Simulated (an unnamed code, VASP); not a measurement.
**ZnAuS3 in VASP and in the unnamed code**

File INCAR:

```
PREC = Accurate
ENCUT = 600
EDIFF = 1E-6
ISMEAR = 0
SIGMA = 0.1
LREAL = False
LASPH = True
NELM = 100
ALGO = Normal
ISIF = 3
LWAVE = False
LCHARG = False
GGA = PE
IBRION = 2
NSW = 90
EDIFFG = -0.04
```

The input KPOINTS:

```
regular mesh
0
Gamma
  4 4 4
```

POSCAR

```
ZnAuS3
1.0
    4.4871276700      0.0000000000      0.0000000000
    0.0000000000      4.4871276700      0.0000000000
    0.0000000000      0.0000000000      4.4871276700
Zn S Au
1 3 1
Direct
    0.5000000000      0.5000000000      0.5000000000
    0.5000000000      0.0000000000      0.0000000000
    0.0000000000      0.5000000000      0.0000000000
    0.0000000000      0.0000000000      0.5000000000
    0.0000000000      0.0000000000      0.0000000000
```

Input for the unnamed code:

```yaml
crystal:
  lattice:
    - [4.48712767, 0.0, 0.0]
    - [0.0, 4.48712767, 0.0]
    - [0.0, 0.0, 4.48712767]
  atoms:
    - { symbol: Zn, position: [0.5, 0.5, 0.5] }
    - { symbol: S, position: [0.5, 0.0, 0.0] }
    - { symbol: S, position: [0.0, 0.5, 0.0] }
    - { symbol: S, position: [0.0, 0.0, 0.5] }
    - { symbol: Au, position: [0.0, 0.0, 0.0] }
basis:
  ecutwfc: 420
kpoints:
  mp_grid: { grid: [4, 4, 4] }
hamiltonian:
  xc: pbe
scf:
  occupations: { method: gaussian, width: 0.1 }
  lower_state_search: "off"
output:
  forces: true
  stress: true
  eigenvalues: true
relax:
  adjacent_minimum: "off"
  f_tol: 0.04
  max_steps: 70
  cell: { stress_tol: 0.4 }
```

Alike in both runs: task relaxation of cell and atoms; functional PBE; k mesh 4 × 4 × 4; occupations gaussian, width 0.1 eV; no spin polarisation.

|  | VASP | unnamed code |
| --- | --- | --- |
| version | VASP 6.6.1 | unnamed code |
| potentials or method | VASP PAW PBE potentials, release 64 (Zn, S, Au) | scalar-relativistic, plane waves, PAW |
| plane-wave cutoff (eV) | 600 | 420 |
| valence electrons in the cell | 41 | 49 |

```tsv
	VASP	unnamed code	unnamed code less VASP
gap on the k mesh at the Fermi level, each at its own relaxed structure (eV)	none	none	-
relaxed volume (Å³/atom)	22.36	22.43	+0.075
relaxed cell length with the largest relative difference (Å)	4.817	4.822	+0.0054
energy change over the relaxation (meV/atom)	-254	-260	-6.2
```

A gap of «none» marks a metal or a gap that the smearing closes. The two sets of potentials don't hold the same shells in valence.

Caveats: the volume moved by over 15 % (VASP). The runs have no spin-orbit coupling, so splittings on Au are missing.

Run times:

- unnamed code: 12 s of wall time on 1 thread of an Arm Neoverse V1, started by `dft run input.yaml --threads 1 --pin off --max-ram 2048MiB --backend cpu --events-out ev --progress --plain --runs-dir out`.

Each time is that of a single run on a host shared with other jobs, which can slow it. The unnamed code's time covers its whole relaxation, of 5 steps. The unnamed code was a development build. These times show the scale of the cost.
